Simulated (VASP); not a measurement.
The input files of a VASP run:

KPOINTS:
```
Automatic mesh
0
Gamma
5 5 5
0 0 0
```

File POSCAR:
```
CeO2
1
    0.0000000000     2.7050000000     2.7050000000
    2.7050000000     0.0000000000     2.7050000000
    2.7050000000     2.7050000000     0.0000000000
Ce O
1 2
Selective dynamics
Direct
 -0.0129390018   0.0129390018   0.0314232902 F F F
  0.2500000000   0.2500000000   0.2500000000 F F F
  0.7500000000   0.7500000000   0.7500000000 F F F
```

### INCAR
```
SYSTEM = CeO2
PREC = Accurate
ENCUT = 520
EDIFF = 1E-6
NELM = 100
ALGO = Normal
LREAL = .FALSE.
LASPH = .TRUE.
ISMEAR = 0
SIGMA = 0.05
GGA = PE
LMAXMIX = 6
LWAVE = .FALSE.
LCHARG = .FALSE.
ISIF = 2
IBRION = 2
NSW = 40
EDIFFG = -0.01
```

POTCAR, in this order: Ce O (PBE.64 set). Program: vasp_std.

What happens when VASP runs on this input?

There is a fault: selective dynamics freezes every atom. The run ends without an error. Against the sound run, the energy per atom (σ→0) rises by 0.021 eV/atom; the pressure goes up by 1.31 GPa; the largest force rises by 0.996 eV/Å; the band gap rises by 0.04 eV.

standard output:
```
 POSCAR found type information on POSCAR CeO
 POSCAR found :  2 types and       3 ions
 Reading from existing POTCAR
 Reading from existing POTCAR
 LDA part: xc-table for (Slater+PW92), standard interpolation
 POSCAR, INCAR and KPOINTS ok, starting setup
 WAVECAR not read
 entering main loop
       N       E                     dE             d eps       ncg     rms          rms(c)
DAV:   1     0.231665899962E+03    0.23167E+03   -0.11648E+04  1248   0.200E+03
DAV:   2     0.139958588733E+02   -0.21767E+03   -0.20923E+03  1736   0.312E+02
DAV:   3    -0.296669358876E+02   -0.43663E+02   -0.37538E+02  1648   0.148E+02
DAV:   4    -0.316108956339E+02   -0.19440E+01   -0.19437E+01  1872   0.366E+01
DAV:   5    -0.317117438211E+02   -0.10085E+00   -0.10084E+00  2048   0.770E+00    0.324E+01
DAV:   6    -0.291747363444E+02    0.25370E+01   -0.90338E+01  1888   0.604E+01    0.242E+01
DAV:   7    -0.281059281505E+02    0.10688E+01   -0.17131E+02  1872   0.131E+02    0.225E+01
DAV:   8    -0.273374879970E+02    0.76844E+00   -0.33775E+00  1504   0.208E+01    0.143E+01
DAV:   9    -0.261820388530E+02    0.11554E+01   -0.68067E+00  1888   0.221E+01    0.159E+00
DAV:  10    -0.261670674085E+02    0.14971E-01   -0.24659E-01  2168   0.415E+00    0.113E+00
DAV:  11    -0.261576893197E+02    0.93781E-02   -0.34193E-02  1872   0.173E+00    0.115E+00
DAV:  12    -0.261453816856E+02    0.12308E-01   -0.99049E-02  1304   0.206E+00    0.956E-01
DAV:  13    -0.261463660576E+02   -0.98437E-03   -0.96911E-02  2200   0.326E+00    0.892E-01
DAV:  14    -0.261442557076E+02    0.21104E-02   -0.83658E-03  1568   0.948E-01    0.479E-01
DAV:  15    -0.261438754311E+02    0.38028E-03   -0.19560E-03  2016   0.399E-01    0.210E-01
DAV:  16    -0.261438054613E+02    0.69970E-04   -0.20558E-04  1792   0.135E-01    0.129E-01
DAV:  17    -0.261437675813E+02    0.37880E-04   -0.18270E-04  2096   0.126E-01    0.419E-02
DAV:  18    -0.261437625399E+02    0.50415E-05   -0.29185E-05  2032   0.500E-02    0.993E-03
DAV:  19    -0.261437617173E+02    0.82254E-06   -0.95326E-07  1056   0.973E-03
   1 F= -.26143762E+02 E0= -.26143762E+02  d E =-.261438E+02
 curvature:   0.00 expect dE= 0.000E+00 dE for cont linesearch  0.000E+00
 trial: gam= 0.00000 g(F)=  0.000E+00 g(S)=  0.000E+00 ort = 0.000E+00 (trialstep = 0.100E+01)
 search vector abs. value=  0.100E-09
 reached required accuracy - stopping structural energy minimisation
```

OUTCAR:
```
------------------------ aborting loop because EDIFF is reached ----------------------------------------
  FORCE on cell =-STRESS in cart. coord.  units (eV):
  Direction    XX          YY          ZZ          XY          YZ          ZX
  --------------------------------------------------------------------------------------
  Total        1.6095306      1.7105394      1.7328486      0.0561762      0.0000000      0.0000000
  in kB       65.1445388     69.2327956     70.1357440      2.2736886      0.0000000      0.0000000
  external PRESSURE =      68.1710261 kB  Pullay stress =       0.0000000 kB
  volume of cell :       39.59
      direct lattice vectors                 reciprocal lattice vectors
     0.000000000  2.705000000  2.705000000    -0.184842884  0.184842884  0.184842884
     2.705000000  0.000000000  2.705000000     0.184842884 -0.184842884  0.184842884
     2.705000000  2.705000000  0.000000000     0.184842884  0.184842884 -0.184842884
 POSITION                                       TOTAL-FORCE (eV/Angst)
 -----------------------------------------------------------------------------------
      0.12000      2.75500      2.70500        -0.919277     -0.385269      0.000000
      1.35250      1.35250      1.35250         0.459638      0.192634      0.060889
      4.05750      4.05750      4.05750         0.459638      0.192634     -0.060889
 -----------------------------------------------------------------------------------
    total drift:                               -0.000023     -0.000030      0.000000
  FREE ENERGIE OF THE ION-ELECTRON SYSTEM (eV)
  ---------------------------------------------------
  free  energy   TOTEN  =       -26.1437617173 eV

  energy  without entropy=      -26.1437617173  energy(sigma->0) =      -26.14376172

 reached required accuracy - stopping structural energy minimisation
```
(Selected blocks of OUTCAR.)

To mend it, correct POSCAR.
### POSCAR
```
CeO2
1
    0.0000000000     2.7050000000     2.7050000000
    2.7050000000     0.0000000000     2.7050000000
    2.7050000000     2.7050000000     0.0000000000
Ce O
1 2
Direct
 -0.0129390018   0.0129390018   0.0314232902
  0.2500000000   0.2500000000   0.2500000000
  0.7500000000   0.7500000000   0.7500000000
```
The mended run (PBE GGA, plane waves, VASP's PBE PAW potentials (set 64)) converges, and its OSZICAR ends with
```
   6 F= -.26207919E+02 E0= -.26207919E+02  d E =-.314405E-03
```

The compound is CeO2 in the fluorite structure. The cell was not relaxed at this level, atoms are displaced from their ideal sites. The run is not spin-polarised, so no magnetic state was tried.
